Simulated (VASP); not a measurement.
Set up this calculation in VASP 6.6.1, as the native input.

```yaml
Task: single point
Functional: r2SCAN
Potentials_or_basis: VASP PAW PBE potentials, release 64 (I, K_sv, S)
Cutoff: 520 eV
k_mesh: 3 × 3 × 3
Occupations: methfessel-paxton, width 0.15 eV
Spin: no spin polarisation
Dipole_correction: no
Further_INCAR_settings: ALGO = Normal; EDIFF = 1e-06; NBANDS = 38
```

The system is KS2I.

```xyz
8
Lattice="3.9217 6.2503 0.0000 3.9217 -6.2503 0.0000 2.3785 0.0000 -5.5227" Properties=species:S:1:pos:R:3 pbc="T T T"
I     5.7056    6.2378   -4.1421
I     4.5163   -6.2378   -1.3807
K     5.7056   -1.8751   -4.1421
K     4.5163    1.8751   -1.3807
S     3.6413    1.4376   -4.8490
S     7.7698    1.4376   -3.4351
S     6.5806   -1.4376   -0.6738
S     2.4521   -1.4376   -2.0876
```

The cell was built by a generator and needn't be a form met in nature.

These files were run (other wordings do the same):

POSCAR

```
KS2I
1.0
    3.9217060000      6.2502880000      0.0000000000
    3.9217060000     -6.2502880000      0.0000000000
    2.3784690000      0.0000000000     -5.5227420000
I K S
2 2 4
Direct
    0.9990000000      0.0010000000      0.7500000000
    0.0010000000      0.9990000000      0.2500000000
    0.3500000000      0.6500000000      0.7500000000
    0.6500000000      0.3500000000      0.2500000000
    0.3130000000      0.0830000000      0.8780000000
    0.9170000000      0.6870000000      0.6220000000
    0.6870000000      0.9170000000      0.1220000000
    0.0830000000      0.3130000000      0.3780000000
```

INCAR.step1

```
SYSTEM = KS2I
  PREC = Accurate
  ENCUT = 520
  ISMEAR = 1
  SIGMA = 0.15
  LREAL = .False.
  LASPH = .True.
  NELM = 60
  NBANDS = 38
  GGA = PE
  ALGO = Normal
  EDIFF = 1E-4
  LWAVE = .True.
  LCHARG = .False.
```

INCAR.step2

```
SYSTEM = KS2I
  PREC = Accurate
  ENCUT = 520
  EDIFF = 1E-6
  ISMEAR = 1
  SIGMA = 0.15
  LREAL = .False.
  LASPH = .True.
  NELM = 60
  ALGO = Normal
  ISIF = 2
  LWAVE = .False.
  LCHARG = .True.
  METAGGA = R2SCAN
  LMIXTAU = .True.
  LELF = .True.
  LVHAR = .True.
  NBANDS = 38
  ISTART = 1
```

KPOINTS

```
regular mesh
0
Gamma
  3 3 3
  0 0 0
```

Potentials or basis: VASP PAW PBE potentials, release 64 (I, K_sv, S).

The run is started by

```sh
$ cat potpaw_PBE.64/I/POTCAR potpaw_PBE.64/K_sv/POTCAR potpaw_PBE.64/S/POTCAR > POTCAR
$ cp INCAR.step1 INCAR
$ mpirun -np 1 vasp_std > vasp.out
$ cp INCAR.step2 INCAR
$ mpirun -np 1 vasp_std > vasp.out
```

It gave:

| Property | Result |
| --- | --- |
| Pressure | 7.1 GPa |
| Largest force | 3.073 eV/Å |
| Band gap on the k mesh | 0.07 eV, indirect (least direct gap 0.12 eV) |

Caveat: the PAW data sets were made with another functional, which shifts forces and pressure a little; spin-orbit coupling is left out, which moves the levels of the heavy elements; an odd mesh through Γ misses points on the zone boundary, where band edges often lie.

Wall time 4.4 min on 1 thread of Intel(R) Xeon(R) Platinum 8488C (Sapphire Rapids), with other jobs on the host, peak memory 0.46 GiB.
